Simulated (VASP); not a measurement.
# MnPt (R-3m) in VASP: single point with PBEsol

Aim: the single point of MnPt with PBEsol.

All numbers are computed with VASP 6.6.1; they aren't measurements. Logs are shortened: lines on timing, memory, paths and dates and some standing lists are left out, and cuts for length are marked.

**1. The cell of the first run**

The structure is trigonal, space group R-3m (No. 166). Conventional cell: a = 2.811 Å, b = 2.811 Å, c = 12.665 Å, α = 90.00°, β = 90.00°, γ = 120.00°. Within 3.5 Å of Mn (site symmetry -3m) lie 6 Pt at 2.66 Å and 6 Mn at 2.81 Å. Within 3.5 Å of Pt (site symmetry -3m) lie 6 Mn at 2.66 Å and 6 Pt at 2.81 Å.

**2. Single point, PBEsol**

Contents of INCAR:

```
PREC = Accurate ; ENCUT = 520
EDIFF = 1E-6 ; ISMEAR = 0
SIGMA = 0.1 ; LREAL = F
LASPH = T ; NELM = 100
ALGO = Fast ; ISIF = 2
LWAVE = F ; LCHARG = F
GGA = PS ; NBANDS = 18
```

Contents of KPOINTS:

```
Automatic mesh
0
Gamma
  18 18 18
```

Contents of POSCAR:

```
MnPt
1.0
   -1.7747809235     -1.7747809235     -3.7625483332
   -1.7747809235     -3.7625483332     -1.7747809235
   -3.7625483332     -1.7747809235     -1.7747809235
Mn Pt
1 1
Direct
    0.0000000000      0.0000000000      0.0000000000
    0.5000000000      0.5000000000      0.5000000000
```

Potentials or basis: VASP PAW PBE potentials, release 64 (Mn_pv, Pt).

The run is started by

```
$ cat potpaw_PBE.64/Mn_pv/POTCAR potpaw_PBE.64/Pt/POTCAR > POTCAR
$ mpirun -np 1 vasp_std > vasp.out
```

OUTCAR:

```text
PREC = Accurate
   ENCUT = 520
   EDIFF = 1E-6
   ISMEAR = 0
   LREAL = F
   LASPH = T
   NELM = 100
   ISIF = 2
   GGA = PS

 ion  position               nearest neighbor table
   1  0.000  0.000  0.000-   2 2.66   2 2.66   2 2.66   2 2.66   2 2.66   2 2.66
   2  0.500  0.500  0.500-   1 2.66   1 2.66   1 2.66   1 2.66   1 2.66   1 2.66

  LATTYP: Found a trigonal (rhomboedric) cell.
 ALAT       =     4.5228823346
 COS(alpha) =     0.8068474025

  Lattice vectors:

 A1 = (  -1.7747809235,  -1.7747809235,  -3.7625483332)
 A2 = (  -1.7747809235,  -3.7625483332,  -1.7747809235)
 A3 = (  -3.7625483332,  -1.7747809235,  -1.7747809235)

Analysis of symmetry for initial positions (statically):
=====================================================================
 Subroutine PRICEL returns:
 Original cell was already a primitive cell.

 Routine SETGRP: Setting up the symmetry group for a
 trigonal (rhombohedral) supercell.

 Subroutine GETGRP returns: Found 12 space group operations
 (whereof 12 operations were pure point group operations)
 out of a pool of 12 trial point group operations.

The static configuration has the point symmetry D_3d.

Analysis of symmetry for dynamics (positions and initial velocities):
=====================================================================
 Subroutine PRICEL returns:
 Original cell was already a primitive cell.

 Routine SETGRP: Setting up the symmetry group for a
 trigonal (rhombohedral) supercell.

 Subroutine GETGRP returns: Found 12 space group operations
 (whereof 12 operations were pure point group operations)
 out of a pool of 12 trial point group operations.

The dynamic configuration has the point symmetry D_3d.

 Subroutine INISYM returns: Found 12 space group operations
 (whereof 12 operations are pure point group operations),
 and found     1 'primitive' translations

----------------------------------------------------------------------------------------

                                     Primitive cell

  volume of cell :      28.8918

  direct lattice vectors                    reciprocal lattice vectors
    -1.774780924 -1.774780924 -3.762548333     0.122105847  0.122105847 -0.380971121
    -1.774780924 -3.762548333 -1.774780924     0.122105847 -0.380971121  0.122105847
    -3.762548333 -1.774780924 -1.774780924    -0.380971121  0.122105847  0.122105847

  length of vectors
     4.522882335  4.522882335  4.522882335     0.418280612  0.418280612  0.418280612

  position of ions in fractional coordinates (direct lattice)
     0.000000000  0.000000000  0.000000000
     0.500000000  0.500000000  0.500000000

  ion indices of the primitive-cell ions
   primitive index   ion index
                 1           1
                 2           2

----------------------------------------------------------------------------------------

 KPOINTS: Automatic mesh

Automatic generation of k-mesh.
 Grid dimensions read from file:
 generate k-points for:   18   18   18

 Generating k-lattice:

  Cartesian coordinates                     Fractional coordinates (reciprocal lattice)
     0.006783658  0.006783658 -0.021165062     0.055555556 -0.000000000 -0.000000000
     0.006783658 -0.021165062  0.006783658    -0.000000000  0.055555556 -0.000000000
    -0.021165062  0.006783658  0.006783658    -0.000000000 -0.000000000  0.055555556

  Length of vectors
     0.023237812  0.023237812  0.023237812

  Shift w.r.t. Gamma in fractional coordinates (k-lattice)
     0.000000000  0.000000000  0.000000000

 Subroutine IBZKPT returns following result:
 ===========================================

 Found    580 irreducible k-points:

 Following reciprocal coordinates:
            Coordinates               Weight
  0.000000  0.000000  0.000000      1.000000
  0.055556 -0.000000 -0.000000      6.000000
  0.111111 -0.000000 -0.000000      6.000000
  0.166667  0.000000  0.000000      6.000000
  0.222222  0.000000  0.000000      6.000000
  0.277778  0.000000  0.000000      6.000000
[... 16 lines left out ...]
 -0.277778  0.055556  0.000000     12.000000
 -0.222222  0.055556  0.000000     12.000000
 [... further k-points ...]
   k-points           NKPTS =    580   k-points in BZ     NKDIM =    580   number of bands    NBANDS=     18
   number of dos      NEDOS =    301   number of ions     NIONS =      2
   total plane-waves  NPLWV =  46656
   dimension x,y,z NGX =    36 NGY =   36 NGZ =   36
   dimension x,y,z NGXF=    72 NGYF=   72 NGZF=   72
   ions per type =               1   1
   NGX,Y,Z   is equivalent  to a cutoff of  13.23, 13.23, 13.23 a.u.
   NGXF,Y,Z  is equivalent  to a cutoff of  26.46, 26.46, 26.46 a.u.
 SYSTEM =  unknown system
   PREC   = accura    normal or accurate (medium, high low for compatibility)
   ISTART =      0    job   : 0-new  1-cont  2-samecut
   ICHARG =      2    charge: 1-file 2-atom 10-const
   ISPIN  =      1    spin polarized calculation?
   LNONCOLLINEAR =      F non collinear calculations
   LSORBIT =      F    spin-orbit coupling
   LASPH  =      T    aspherical Exc in radial PAW
   ENCUT  =  520.0 eV  38.22 Ry    6.18 a.u.   8.41  8.41  8.41*2*pi/ulx,y,z
   NELM   =    100;   NELMIN=  2; NELMDL= -5     # of ELM steps
   EDIFF  = 0.1E-05   stopping-criterion for ELM
   LREAL  =      F    real-space projection
   EDIFFG = 0.1E-04   stopping-criterion for IOM
   NSW    =      0    number of steps for IOM
   IBRION =     -1    ionic relax: 0-MD 1-quasi-New 2-CG
   NFREE  =      0    steps in history (QN), initial steepest desc. (CG)
   ISIF   =      2    stress and relaxation
   ISYM   =      2    0-nonsym 1-usesym 2-fastsym
   POTIM  = 0.5000    time-step for ionic-motion
   TEBEG  =    0.0;   TEEND  =   0.0 temperature during run
   PSTRESS=    0.0 pullay stress
   NELECT =      23.0000    total number of electrons
   NUPDOWN=      -1.0000    fix difference up-down
   EMIN   =  10.00;   EMAX   =-10.00  energy-range for DOS
   EFERMI =   0.00;   METHOD = LEGACY
   ISMEAR =     0;   SIGMA  =   0.10  broadening in eV -4-tet -1-fermi 0-gaus
   EFERMI_NEDOS =   21; number of points for ismear=-14 and -15
   IALGO  =     68    algorithm
   IMIX   =      4    mixing-type and parameters
     AMIX     =   0.40;   BMIX     =  1.00
     AMIX_MAG =   1.60;   BMIX_MAG =  1.00
  volume/ion in A,a.u.               =      14.45        97.49
  Fermi-wavevector in a.u.,A,eV,Ry     =   1.517258  2.867202 31.321597  2.302072
  Thomas-Fermi vector in A             =   2.626538
   LORBIT       =      0    0 simple, 1 ext, 2 COOP (PROOUT), +10 PAW based schemes
   GGA     = PS    functional components
   LHFCALC =     F    Hartree Fock is set to
   AEXX    =    0.0000 exact exchange contribution
   IVDW    =     0    specifies the selected vdW correction
   LEPSILON=     F    determine dielectric tensor
   LRPA    =     F    only Hartree local field effects (RPA)
 non-spin polarized calculation
 RMM-DIIS sequential band-by-band and
 Gauss-broadening in eV      SIGMA  =   0.10
  energy-cutoff  :      520.00
  volume of cell :       28.89
 maximum number of plane-waves:       795
 NGX is ok and might be reduce to    36
   NGX = 17   NGY = 17   NGZ = 17

 number of electron      23.0000004 magnetization

 Free energy of the ion-electron system (eV)
  ---------------------------------------------------
  ext. energy  EPLUGINS =         0.00000000
  ---------------------------------------------------
  free energy    TOTEN  =       -16.17933734 eV

  energy without entropy =      -16.16137615  energy(sigma->0) =      -16.17035674

 E-fermi :   9.4000     XC(G=0): -13.1936

 val. band max:        9.3982832822   @ k =  -0.4444   0.4444   0.0000
 cond. band min:       9.4021194804   @ k =   0.2778   0.2778   0.0556
 fundamental gap:      0.0038361982
 Fermi energy:         9.3999770802

 k-point     1 :       0.0000    0.0000    0.0000
  band No.  band energies     occupation
      1     -38.5197      2.00000
      2     -38.3219      2.00000
      3     -38.3219      2.00000
      4       0.1546      2.00000
      5       3.4206      2.00000
      6       5.5940      2.00000
[... 10 lines left out ...]
     17      23.9978      0.00000
     18      26.3700      0.00000

 k-point     2 :       0.0556   -0.0000   -0.0000
  band No.  band energies     occupation
      1     -38.5192      2.00000
      2     -38.3268      2.00000
      3     -38.3231      2.00000
      4       0.2627      2.00000
      5       3.4869      2.00000
      6       5.5398      2.00000
[... 10 lines left out ...]
     17      24.1323      0.00000
     18      26.3399      0.00000

 k-point     3 :       0.1111   -0.0000   -0.0000
  band No.  band energies     occupation
      1     -38.5176      2.00000
      2     -38.3410      2.00000
      3     -38.3266      2.00000
      4       0.5801      2.00000
      5       3.6771      2.00000
      6       5.3957      2.00000
[... 10 lines left out ...]
     17      24.2990      0.00000
     18      25.9520      0.00000

 k-point     4 :       0.1667    0.0000    0.0000
  band No.  band energies     occupation
      1     -38.5153      2.00000
      2     -38.3628      2.00000
      3     -38.3319      2.00000
      4       1.0830      2.00000
      5       3.9564      2.00000
      6       5.2239      2.00000
[... 10 lines left out ...]
     17      23.3163      0.00000
     18      25.8539      0.00000

 k-point     5 :       0.2222    0.0000    0.0000
  band No.  band energies     occupation
      1     -38.5123      2.00000
      2     -38.3893      2.00000
      3     -38.3384      2.00000
      4       1.7211      2.00000
      5       4.2182      2.00000
      6       5.1677      2.00000
[... 10 lines left out ...]
     17      21.5029      0.00000
     18      25.1652      0.00000

 k-point     6 :       0.2778    0.0000    0.0000
  band No.  band energies     occupation
      1     -38.5092      2.00000
      2     -38.4175      2.00000
      3     -38.3454      2.00000
      4       2.3914      2.00000
      5       4.3127      2.00000
      6       5.1442      2.00000
[... 10 lines left out ...]
     17      19.6483      0.00000
     18      23.7599      0.00000

 k-point     7 :       0.3333   -0.0000   -0.0000
  band No.  band energies     occupation
      1     -38.5063      2.00000
      2     -38.4439      2.00000
      3     -38.3519      2.00000
      4       2.8981      2.00000
      5       4.3624      2.00000
      6       4.9363      2.00000
[... 10 lines left out ...]
     17      19.2797      0.00000
     18      22.2720      0.00000

 k-point     8 :       0.3889    0.0000    0.0000
  band No.  band energies     occupation
      1     -38.5039      2.00000
      2     -38.4654      2.00000
      3     -38.3572      2.00000
      4       3.0926      2.00000
      5       4.3391      2.00000
      6       5.1242      2.00000
[... 10 lines left out ...]
     17      19.7962      0.00000
     18      21.2791      0.00000
[... 229 lines left out ...]
     17      18.5960      0.00000
     18      22.4286      0.00000

 k-point    20 :      -0.4444    0.0556    0.0000
  band No.  band energies     occupation
      1     -38.5017      2.00000
      2     -38.4815      2.00000
      3     -38.3646      2.00000
      4       3.1883      2.00000
      5       4.2401      2.00000
      6       5.5909      2.00000
[... 10 lines left out ...]
     17      18.0520      0.00000
     18      22.0964      0.00000

 k-point    21 :      -0.3889    0.0556   -0.0000
  band No.  band energies     occupation
      1     -38.5027      2.00000
      2     -38.4722      2.00000
      3     -38.3621      2.00000
      4       3.1832      2.00000
      5       4.3294      2.00000
      6       5.2069      2.00000
[... 10 lines left out ...]
     17      19.1193      0.00000
     18      21.2126      0.00000

 k-point    22 :      -0.3333    0.0556   -0.0000
  band No.  band energies     occupation
      1     -38.5047      2.00000
      2     -38.4549      2.00000
      3     -38.3573      2.00000
      4       3.0902      2.00000
      5       4.4369      2.00000
      6       4.8462      2.00000
[... 10 lines left out ...]
     17      19.2881      0.00000
     18      21.3746      0.00000

 k-point    23 :      -0.2778    0.0556    0.0000
  band No.  band energies     occupation
      1     -38.5073      2.00000
      2     -38.4314      2.00000
      3     -38.3510      2.00000
      4       2.7236      2.00000
      5       4.3786      2.00000
      6       4.9311      2.00000
[... 10 lines left out ...]
     17      19.1016      0.00000
     18      22.7326      0.00000

 k-point    24 :      -0.2222    0.0556    0.0000
  band No.  band energies     occupation
      1     -38.5104      2.00000
      2     -38.4046      2.00000
      3     -38.3438      2.00000
      4       2.1004      2.00000
      5       4.3309      2.00000
      6       5.1535      2.00000
[... 10 lines left out ...]
     17      20.7287      0.00000
     18      24.2275      0.00000

 [... further k-points ...]

------------------------ aborting loop because EDIFF is reached ----------------------------------------

  FORCE on cell =-STRESS in cart. coord.  units (eV):
  Direction    XX          YY          ZZ          XY          YZ          ZX
  --------------------------------------------------------------------------------------
  -------------------------------------------------------------------------------------
  Total       -4.4590001     -4.4590001     -4.4590001      1.1210649      1.1210649      1.1210649
  in kB     -247.2715821   -247.2715821   -247.2715821     62.1680855     62.1680855     62.1680855
  external PRESSURE =    -247.2715821 kB  Pullay stress =       0.0000000 kB

 VOLUME and BASIS-vectors are now :
 -----------------------------------------------------------------------------
  energy-cutoff  :      520.00
  volume of cell :       28.89
      direct lattice vectors                 reciprocal lattice vectors
    -1.774780924 -1.774780924 -3.762548333     0.122105847  0.122105847 -0.380971121
    -1.774780924 -3.762548333 -1.774780924     0.122105847 -0.380971121  0.122105847
    -3.762548333 -1.774780924 -1.774780924    -0.380971121  0.122105847  0.122105847

 POSITION                                       TOTAL-FORCE (eV/Angst)
 -----------------------------------------------------------------------------------
      0.00000      0.00000      0.00000        -0.000000     -0.000000      0.000000
     -3.65606     -3.65606     -3.65606         0.000000      0.000000     -0.000000
 -----------------------------------------------------------------------------------
    total drift:                                0.000000      0.000000     -0.000000

  FREE ENERGIE OF THE ION-ELECTRON SYSTEM (eV)
  ---------------------------------------------------
  free  energy   TOTEN  =       -16.1793373369 eV

  energy  without entropy=      -16.1613761497  energy(sigma->0) =      -16.17035674
```

Run time: 24 min. Hardware: 1 thread of AMD EPYC 7R43 (Zen 3), shared host; peak memory 0.44 GiB.

Results:

| Property | Result |
| --- | --- |
| Free energy | -16.1793 eV |
| Pressure | -24.7 GPa |

Stress tensor (GPa, compression positive):
```
-24.73   6.22   6.22
  6.22 -24.73   6.22
  6.22   6.22 -24.73
```

Levels at points of the mesh, in eV from the Fermi level:
```tsv
k point	band 7	band 8	band 9	band 10	band 11	band 12	band 13	band 14	band 15	band 16
(0.00, 0.00, 0.00)	-3.81	-2.55	-2.55	-1.26	-0.15	-0.15	0.51	0.88	0.88	7.37
(0.50, 0.00, 0.00)	-2.97	-2.53	-2.22	-1.27	-0.34	-0.24	0.91	2.73	2.87	7.83
(0.50, 0.50, 0.00)	-3.24	-1.27	-0.52	-0.28	0.61	0.83	1.00	1.13	2.07	5.49
(0.50, 0.50, 0.50)	-3.60	-3.60	-1.81	-1.81	-1.32	-0.71	-0.71	0.05	0.05	13.93
```

Caveat: the PAW data sets were made with another functional, which shifts forces and pressure a little; spin-orbit coupling is left out, which moves the levels of the heavy elements. Spin polarisation is off, so any magnetic state and its effect on volume and gap are missing.
